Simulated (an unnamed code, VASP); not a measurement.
## Two plane-wave programs on InPCl2

```xyz
4
Lattice="4.0834 0.0000 0.0000 -2.0417 3.5363 0.0000 0.0000 0.0000 34.5200" Properties=species:S:1:pos:R:3 pbc="T T T"
In    0.0000    2.3576   16.4747
P     2.0417    1.1788   15.5687
Cl    0.0000    2.3576   18.8008
Cl    2.0417    1.1788   13.5058
```

Change from the starting cell: biaxial strain -0.040, atoms relaxed.

Alike in both runs: functional PBE; dispersion D3(BJ); k mesh 9 × 9 × 1; occupations gaussian, width 0.02 eV; no spin polarisation.

The unnamed code relaxed the structure, and its values are those at the end. VASP's run is a single point on that final structure, the one shown.

```csv
,VASP,unnamed code
version,VASP 6.6.1,unnamed code
potentials or method,"VASP PAW PBE potentials, release 64 (In_d, P, Cl)","scalar-relativistic, plane waves, PAW"
plane-wave cutoff (eV),520,420
valence electrons in the cell,32,32
```

The unnamed code gave:

| Quantity | Value |
| --- | --- |
| gap on the k mesh at the Fermi level (eV) | 1.72 |
| least direct gap on the mesh (eV) | 1.72 |
| rms of the force components (eV/Å) | 0.001 |

Problem. Which values does VASP return?

Solution. gap on the k mesh at the Fermi level (eV): 1.73; least direct gap on the mesh (eV): 1.73; rms of the force components (eV/Å): 0.041.

The unnamed code warned: «stress_scf_threshold_loose».

Caveats: spin-orbit coupling is left out, which moves the levels of the heavy elements.
